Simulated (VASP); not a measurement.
VASP runs on Ge (diamond) share one base input (PBE GGA, plane waves, VASP's PBE PAW potentials (set 64)) and change the settings named in each case.

**KPOINTS**
```
Automatic mesh
0
Gamma
7 7 7
0 0 0
```

File POSCAR:
```
Ge
1
    0.0000000000     2.8290000000     2.8290000000
    2.8290000000     0.0000000000     2.8290000000
    2.8290000000     2.8290000000     0.0000000000
Ge
2
Direct
  0.0000000000   0.0000000000   0.0000000000
  0.2500000000   0.2500000000   0.2500000000
```

INCAR:
```
# general
SYSTEM   =  Ge
PREC     =  Accurate
ENCUT    =  400   # plane-wave cut-off (eV)
LREAL    =  .FALSE.   # projection in real space or not
LASPH    =  .TRUE.   # aspherical one-centre terms

# electronic loop
EDIFF    =  1E-6   # SCF stop (eV)
NELM     =  100   # most electronic steps
ALGO     =  Normal   # blocked Davidson
LMAXMIX  =  4   # l cut-off of mixed one-centre charges

# smearing
ISMEAR   =  0   # Gaussian
SIGMA    =  0.05

# functional
GGA      =  PE

# ions
ISIF     =  2   # forces and stress, cell fixed

# output
LWAVE    =  .FALSE.
LCHARG   =  .FALSE.
```

POTCAR, in this order: Ge_d (PBE.64 set). Program: vasp_std.

```tsv
change	E(σ→0) (eV/atom)	pressure (GPa)	−TS (eV)
base run	-4.4941	3.20	-0.0002
IVDW = 11	-4.6649	2.34	-0.0002
IVDW = 13	-4.8210	0.88	-0.0002
AGGAC = 0.0, GGA = BO, LUSE_VDW = .TRUE., PARAM1 = 0.1833333333, PARAM2 = 0.22	-1.0795	2.86	-0.0002
GGA = PS	-4.9254	0.21	-0.0003
GGA = AM	-4.6851	?	-0.0002
GGA = RE	-4.1982	4.40	-0.0001
```

Problem. What belongs in the gaps?

Solution. 
- GGA = AM, pressure (GPa): 0.32

Energies of different potentials or functionals have different zeros.

Left out are runs that ran out of time, are held back, or changed the cell or the kind of run, fixed moments of cells without a moment, rows past the twelfth, gaps on odd meshes, pressures of charged cells and columns that move by less than the noise.

The compound is Ge in the diamond structure. The cell was not relaxed at this level.
